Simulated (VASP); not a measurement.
Level of theory: PBE GGA, VASP's PBE PAW potentials (set 64) (plane waves; VASP).

Input for VASP

### INCAR
```
# general
SYSTEM =ZnInGaO4
PREC   =Accurate
ENCUT  =400
LREAL  =.False.
LASPH  =.True.

# electronic loop
EDIFF  =1E-6
NELM   =100
ALGO   =Normal
LMAXMIX=4

# smearing
ISMEAR =-1
SIGMA  =0.1

# functional
GGA    =PE

# ions
ISIF   =2

# output
LWAVE  =.False.
LCHARG =.False.
```

KPOINTS:
```
Automatic mesh
0
Gamma
8 8 8
0 0 0
```

File POSCAR:
```
ZnInGaO4
1
    1.6475000000     0.9511850000     8.6900000000
   -1.6475000000     0.9511850000     8.6900000000
    0.0000000000    -1.9023690000     8.6900000000
In Ga Zn O
1 1 1 4
Direct
  0.0000000000   0.0000000000   0.0000000000
  0.7829000000   0.7829000000   0.7829000000
  0.2171000000   0.2171000000   0.2171000000
  0.8718000000   0.8718000000   0.8718000000
  0.1282000000   0.1282000000   0.1282000000
  0.7072000000   0.7072000000   0.7072000000
  0.2928000000   0.2928000000   0.2928000000
```

POTCAR, in this order: In_d Ga_d Zn O (PBE.64 set). Program: vasp_std.

Output

OSZICAR:
```
       N       E                     dE             d eps       ncg     rms          rms(c)
DAV:   1     0.676894895422E+03    0.67689E+03   -0.25565E+04  4950   0.224E+03
DAV:   2     0.649208462325E+02   -0.61197E+03   -0.58600E+03  5346   0.566E+02
DAV:   3    -0.369510768763E+02   -0.10187E+03   -0.99624E+02  5212   0.214E+02
DAV:   4    -0.435353650452E+02   -0.65843E+01   -0.65261E+01  6733   0.571E+01
DAV:   5    -0.436904010307E+02   -0.15504E+00   -0.15479E+00  5939   0.840E+00    0.185E+01
DAV:   6    -0.371154645378E+02    0.65749E+01   -0.24870E+01  8435   0.723E+01    0.113E+01
DAV:   7    -0.373315344178E+02   -0.21607E+00   -0.35022E+00  5235   0.146E+01    0.552E+00
DAV:   8    -0.372815515451E+02    0.49983E-01   -0.45412E-01  7346   0.540E+00    0.260E+00
DAV:   9    -0.372653743266E+02    0.16177E-01   -0.14135E-01  8196   0.417E+00    0.476E-01
DAV:  10    -0.372642924569E+02    0.10819E-02   -0.21985E-02  6537   0.126E+00    0.175E-01
DAV:  11    -0.372645136072E+02   -0.22115E-03   -0.50001E-03  6114   0.479E-01    0.891E-02
DAV:  12    -0.372647338182E+02   -0.22021E-03   -0.57424E-04  5779   0.224E-01    0.405E-02
DAV:  13    -0.372648107081E+02   -0.76890E-04   -0.14612E-04  5435   0.961E-02    0.193E-02
DAV:  14    -0.372648111279E+02   -0.41980E-06   -0.29287E-05  6624   0.456E-02    0.106E-02
DAV:  15    -0.372648125718E+02   -0.14439E-05   -0.66539E-06  5591   0.254E-02    0.350E-03
DAV:  16    -0.372648131029E+02   -0.53111E-06   -0.11419E-06  4279   0.211E-02
   1 F= -.37264813E+02 E0= -.37262186E+02  d E =-.525352E-02
```

### OUTCAR
```
------------------------ aborting loop because EDIFF is reached ----------------------------------------
  FORCE on cell =-STRESS in cart. coord.  units (eV):
  Direction    XX          YY          ZZ          XY          YZ          ZX
  --------------------------------------------------------------------------------------
  Total        2.9521827      2.9521833     -0.3255010      0.0000000     -0.0000000      0.0000000
  in kB       57.8885307     57.8885426     -6.3826593      0.0000000     -0.0000002      0.0000000
  external PRESSURE =      36.4648047 kB  Pullay stress =       0.0000000 kB
  volume of cell :       81.71
      direct lattice vectors                 reciprocal lattice vectors
     1.647500000  0.951185000  8.690000000     0.303490137  0.175220094  0.038358259
    -1.647500000  0.951185000  8.690000000    -0.303490137  0.175220094  0.038358259
     0.000000000 -1.902369000  8.690000000     0.000000000 -0.350440188  0.038358280
 POSITION                                       TOTAL-FORCE (eV/Angst)
 -----------------------------------------------------------------------------------
      0.00000      0.00000      0.00000         0.000000     -0.000000     -1.547090
      0.00000      0.00000     20.41020         0.000000      0.000000      0.991031
      0.00000      0.00000      5.65980         0.000000      0.000000      0.373205
      0.00000      0.00000     22.72783         0.000000     -0.000000     -1.712587
      0.00000      0.00000      3.34217         0.000000     -0.000000     -1.246176
      0.00000      0.00000     18.43670         0.000000      0.000000      2.007573
      0.00000      0.00000      7.63330         0.000000      0.000000      1.134043
 -----------------------------------------------------------------------------------
    total drift:                                0.000000     -0.000003     -0.001011
  FREE ENERGIE OF THE ION-ELECTRON SYSTEM (eV)
  ---------------------------------------------------
  free  energy   TOTEN  =       -37.2648131029 eV

  energy  without entropy=      -37.2595595841  energy(sigma->0) =      -37.26218634
```
(Selected blocks of OUTCAR.)

File OUTCAR:
```
 val. band max:        5.1473046913   @ k =   0.1250   0.1250   0.1250

 cond. band min:       5.5216785822   @ k =   0.2500   0.2500   0.2500


 Fermi energy:         5.3286506264

 k-point     1 :       0.0000    0.0000    0.0000
  band No.  band energies     occupation
      1     -15.3036      2.00000
      2     -14.3236      2.00000
      3     -12.8308      2.00000
      4     -12.3047      2.00000
      5     -10.1504      2.00000
      6     -10.1504      2.00000
      7      -9.7586      2.00000
      8      -9.7586      2.00000
      9      -9.4348      2.00000
     10      -8.7294      2.00000
     11      -8.7294      2.00000
     12      -8.5767      2.00000
     13      -8.3240      2.00000
     14      -8.3240      2.00000
     15      -1.5736      2.00000
     16      -0.5796      2.00000
     17      -0.5354      2.00000
     18      -0.5354      2.00000
     19       0.6509      2.00000
     20       0.6509      2.00000
     21       0.7939      2.00000
     22       1.1053      2.00000
     23       1.1053      2.00000
     24       1.9753      2.00000
     25       2.1820      2.00000
     26       2.1820      2.00000
     27       3.4887      2.00000
     28       3.4887      2.00000
     29       3.7664      2.00000
     30       4.9767      1.94247
     31       5.1333      1.75160
     32       5.1333      1.75159
     33       7.8560      0.00000
     34       9.4702      0.00000
     35      10.1169      0.00000
     36      13.7040      0.00000
     37      13.7042      0.00000

 k-point     2 :       0.1250    0.0000   -0.0000
  band No.  band energies     occupation
      1     -15.2223      2.00000
      2     -14.2530      2.00000
      3     -12.8484      2.00000
      4     -12.2808      2.00000
      5     -10.1225      2.00000
      6     -10.1178      2.00000
      7      -9.7739      2.00000
      8      -9.7609      2.00000
      9      -9.4514      2.00000
     10      -8.6768      2.00000
     11      -8.5917      2.00000
...
```

At this cut-off the stress carries a Pulay error, which pulls relaxed volumes low. Unless said otherwise, spin-orbit coupling is left out, though it shifts the bands of the heavy elements here.

The structure was generated: ZnInGaO4 was put into an ordered model structure, which need not be its known phase. The cell was not relaxed at this level. The band edges printed above are only the levels next to the Fermi energy on this mesh, not a gap: the 62 electrons would fill 31 bands, yet band 32 is partly occupied at Γ, so bands overlap and this model cell is metallic in PBE. Real InGaZnO4 is a wide-gap semiconductor.
